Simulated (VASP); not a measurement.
These are PBE GGA, VASP's PBE PAW potentials (set 64) (plane waves; VASP) values and carry that method's errors.

Input for VASP

POSCAR:
```
SnO
1.0
  3.8949140000   0.0000000000   0.0000000000
  0.0000000000   3.8188920000   0.0000000000
  0.0000000000   0.0000000000   4.7291480000
Sn O
2 2
Direct
  0.5000000000   0.0000000000   0.7620000000
  0.0000000000   0.5000000000   0.2380000000
  0.5000000000   0.5000000000   0.0000000000
  0.0076060000   0.0000000000   0.0000000000
```

INCAR:
```
! general
SYSTEM   = SnO
PREC     = Accurate
ENCUT    = 520
LREAL    = .FALSE.   ! projection in real space or not
LASPH    = .TRUE.
KSPACING = 0.3
KGAMMA   = .TRUE.

! electronic loop
EDIFF    = 1E-6   ! SCF stop (eV)
NELM     = 100   ! most electronic steps
ALGO     = Normal
LMAXMIX  = 4   ! l cut-off of mixed one-centre charges

! smearing
ISMEAR   = 0   ! Gaussian
SIGMA    = 0.05

! functional
GGA      = PE   ! PBE

! ions
ISIF     = 2   ! forces and stress, cell fixed

! output
LWAVE    = .FALSE.
LCHARG   = .FALSE.
```

POTCAR, in this order: Sn_d O (PBE.64 set). Program: vasp_std.

Output of the run:

File OUTCAR:
```
 ion  position               nearest neighbor table
   1  0.500  0.000  0.762-   3 2.22   3 2.22   4 2.22   4 2.28   2 3.54   2 3.54   2 3.54   2 3.54
                             2 3.69   2 3.69   2 3.69   2 3.69
   2  0.000  0.500  0.238-   4 2.22   4 2.22   3 2.25   3 2.25   1 3.54   1 3.54   1 3.54   1 3.54
                             1 3.69   1 3.69   1 3.69   1 3.69
   3  0.500  0.500  0.000-   1 2.22   1 2.22   2 2.25   2 2.25
   4  0.008  0.000  0.000-   2 2.22   2 2.22   1 2.22   1 2.28
  LATTYP: Found a simple orthorhombic cell.
 ALAT       =     3.8188920000
 B/A-ratio  =     1.0199068211
 C/A-ratio  =     1.2383560467
 Subroutine PRICEL returns:
 Original cell was already a primitive cell.
 Subroutine GETGRP returns: Found  2 space group operations
The static configuration has the point symmetry C_1h.
The dynamic configuration has the point symmetry C_1h.
 Subroutine INISYM returns: Found  2 space group operations
 Subroutine IBZKPT returns following result:
 Found     64 irreducible k-points:

 Following reciprocal coordinates:
            Coordinates               Weight
  0.000000  0.000000  0.000000      1.000000
  0.166667  0.000000  0.000000      2.000000
  0.333333  0.000000  0.000000      2.000000
  0.500000  0.000000  0.000000      1.000000
  0.000000  0.166667  0.000000      2.000000
  0.166667  0.166667  0.000000      4.000000
  0.333333  0.166667  0.000000      4.000000
  0.500000  0.166667  0.000000      2.000000
  0.000000  0.333333  0.000000      2.000000
  0.166667  0.333333  0.000000      4.000000
  0.333333  0.333333  0.000000      4.000000
  0.500000  0.333333  0.000000      2.000000
  0.000000  0.500000  0.000000      1.000000
  0.166667  0.500000  0.000000      2.000000
  0.333333  0.500000  0.000000      2.000000
  0.500000  0.500000  0.000000      1.000000
  0.000000  0.000000  0.200000      2.000000
  0.166667  0.000000  0.200000      2.000000
  0.166667  0.000000 -0.200000      2.000000
  0.333333  0.000000  0.200000      2.000000
  0.333333  0.000000 -0.200000      2.000000
  0.500000  0.000000  0.200000      2.000000
  0.000000  0.166667  0.200000      4.000000
  0.166667  0.166667  0.200000      4.000000
  0.166667 -0.166667 -0.200000      4.000000
  0.333333  0.166667  0.200000      4.000000
  0.333333 -0.166667 -0.200000      4.000000
  0.500000  0.166667  0.200000      4.000000
  0.000000  0.333333  0.200000      4.000000
  0.166667  0.333333  0.200000      4.000000
  0.166667 -0.333333 -0.200000      4.000000
  0.333333  0.333333  0.200000      4.000000
  0.333333 -0.333333 -0.200000      4.000000
  0.500000  0.333333  0.200000      4.000000
  0.000000  0.500000  0.200000      2.000000
  0.166667  0.500000  0.200000      2.000000
  0.166667  0.500000 -0.200000      2.000000
  0.333333  0.500000  0.200000      2.000000
  0.333333  0.500000 -0.200000      2.000000
  0.500000  0.500000  0.200000      2.000000
   k-points           NKPTS =     64   k-points in BZ     NKDIM =     64   number of bands    NBANDS=     24
   number of dos      NEDOS =    301   number of ions     NIONS =      4
   total plane-waves  NPLWV =  30240
   dimension x,y,z NGX =    30 NGY =   28 NGZ =   36
   dimension x,y,z NGXF=    60 NGYF=   56 NGZF=   72
   ions per type =               2   2
   PREC   = accura    normal or accurate (medium, high low for compatibility)
   ISTART =      0    job   : 0-new  1-cont  2-samecut
   ICHARG =      2    charge: 1-file 2-atom 10-const
   ISPIN  =      1    spin polarized calculation?
   LNONCOLLINEAR =      F non collinear calculations
   LSORBIT =      F    spin-orbit coupling
   INIWAV =      1    electr: 0-lowe 1-rand  2-diag
...
```

OSZICAR:
```
       N       E                     dE             d eps       ncg     rms          rms(c)
DAV:   1     0.398704232149E+03    0.39870E+03   -0.20786E+04  3104   0.255E+03
DAV:   2     0.294066903430E+02   -0.36930E+03   -0.36317E+03  3344   0.572E+02
DAV:   3    -0.242884998782E+02   -0.53695E+02   -0.52995E+02  3688   0.191E+02
DAV:   4    -0.262915280580E+02   -0.20030E+01   -0.20013E+01  3464   0.417E+01
DAV:   5    -0.263491717480E+02   -0.57644E-01   -0.57634E-01  4080   0.706E+00    0.117E+01
DAV:   6    -0.226971972841E+02    0.36520E+01   -0.24923E+01  5200   0.522E+01    0.477E+00
DAV:   7    -0.226861169969E+02    0.11080E-01   -0.22788E+00  3520   0.996E+00    0.254E+00
DAV:   8    -0.226890947289E+02   -0.29777E-02   -0.55115E-01  4656   0.553E+00    0.102E+00
DAV:   9    -0.226686221873E+02    0.20473E-01   -0.16197E-01  4768   0.393E+00    0.262E-01
DAV:  10    -0.226705479492E+02   -0.19258E-02   -0.17544E-02  4328   0.117E+00    0.184E-01
DAV:  11    -0.226698338826E+02    0.71407E-03   -0.49024E-03  4840   0.677E-01    0.251E-02
DAV:  12    -0.226699037980E+02   -0.69915E-04   -0.59649E-04  3296   0.151E-01    0.412E-02
DAV:  13    -0.226698897520E+02    0.14046E-04   -0.11614E-04  4504   0.129E-01    0.706E-03
DAV:  14    -0.226698907863E+02   -0.10343E-05   -0.11157E-05  4320   0.353E-02    0.423E-03
DAV:  15    -0.226698908566E+02   -0.70264E-07   -0.86699E-07  2184   0.824E-03
   1 F= -.22669891E+02 E0= -.22669890E+02  d E =-.166342E-05
```

### OUTCAR
```
------------------------ aborting loop because EDIFF is reached ----------------------------------------
  FORCE on cell =-STRESS in cart. coord.  units (eV):
  Direction    XX          YY          ZZ          XY          YZ          ZX
  --------------------------------------------------------------------------------------
  Total        0.9786206      1.6051024      1.9450226      0.0000000      0.0000000     -0.0894403
  in kB       22.2898302     36.5590728     44.3013630      0.0000000      0.0000000     -2.0371627
  external PRESSURE =      34.3834220 kB  Pullay stress =       0.0000000 kB
  volume of cell :       70.34
      direct lattice vectors                 reciprocal lattice vectors
     3.894914000  0.000000000  0.000000000     0.256745078  0.000000000  0.000000000
     0.000000000  3.818892000  0.000000000     0.000000000  0.261856057  0.000000000
     0.000000000  0.000000000  4.729148000     0.000000000  0.000000000  0.211454579
 POSITION                                       TOTAL-FORCE (eV/Angst)
 -----------------------------------------------------------------------------------
      1.94746      0.00000      3.60361         0.068425      0.000000     -0.539797
      0.00000      1.90945      1.12554         0.024672      0.000000      0.531993
      1.94746      1.90945      0.00000         0.120936      0.000000      0.143135
      0.02962      0.00000      0.00000        -0.214033      0.000000     -0.135332
 -----------------------------------------------------------------------------------
    total drift:                               -0.000027      0.000000      0.000002
  FREE ENERGIE OF THE ION-ELECTRON SYSTEM (eV)
  ---------------------------------------------------
  free  energy   TOTEN  =       -22.6698908566 eV

  energy  without entropy=      -22.6698891932  energy(sigma->0) =      -22.66989002
```
(Selected blocks of OUTCAR.)

File OUTCAR:
```
 val. band max:        6.9683418345   @ k =   0.0000   0.1667   0.0000

 cond. band min:       7.2123428160   @ k =   0.5000   0.5000   0.0000


 Fermi energy:         7.0910753290

 k-point     1 :       0.0000    0.0000    0.0000
  band No.  band energies     occupation
      1     -14.8976      2.00000
      2     -14.4744      2.00000
      3     -14.4695      2.00000
      4     -14.4534      2.00000
      5     -14.4243      2.00000
      6     -14.4223      2.00000
      7     -14.3757      2.00000
      8     -14.3632      2.00000
      9     -14.3450      2.00000
     10     -14.3433      2.00000
     11     -13.0174      2.00000
     12     -10.4838      2.00000
     13      -0.3064      2.00000
     14       0.4856      2.00000
     15       0.7892      2.00000
     16       0.8714      2.00000
     17       3.6713      2.00000
     18       3.7834      2.00000
     19       3.8987      2.00000
     20       6.9535      1.99990
     21       9.0980      0.00000
     22      11.5255      0.00000
     23      11.6502      0.00000
     24      11.8693      0.00000

 k-point     2 :       0.1667    0.0000    0.0000
  band No.  band energies     occupation
      1     -14.8811      2.00000
      2     -14.4891      2.00000
      3     -14.4637      2.00000
      4     -14.4630      2.00000
      5     -14.4255      2.00000
      6     -14.4167      2.00000
      7     -14.4121      2.00000
      8     -14.3684      2.00000
      9     -14.3507      2.00000
     10     -14.3462      2.00000
     11     -12.8071      2.00000
     12     -10.6260      2.00000
     13      -0.4756      2.00000
     14       0.4845      2.00000
     15       1.0130      2.00000
     16       1.0420      2.00000
     17       3.3209      2.00000
     18       3.5561      2.00000
     19       3.7306      2.00000
     20       6.9066      2.00000
     21       9.8097      0.00000
     22      10.1746      0.00000
     23      12.0322      0.00000
     24      12.2037      0.00000
...
```

Unless said otherwise, spin-orbit coupling is left out, though it shifts the bands of the heavy elements here.

The compound is SnO in a distorted litharge structure: a and b, equal in the tetragonal crystal, differ here, and one O atom is moved off its site along x, which lowers the space group to Pm. Nothing was relaxed at this level, so the forces and stress belong to this distorted cell. The band edges are the extremes on the k-mesh only. The run is one of a series of settings (KGAMMA = .TRUE., KSPACING = 0.3, KPOINTS file removed against the base run), some of them coarse on purpose.
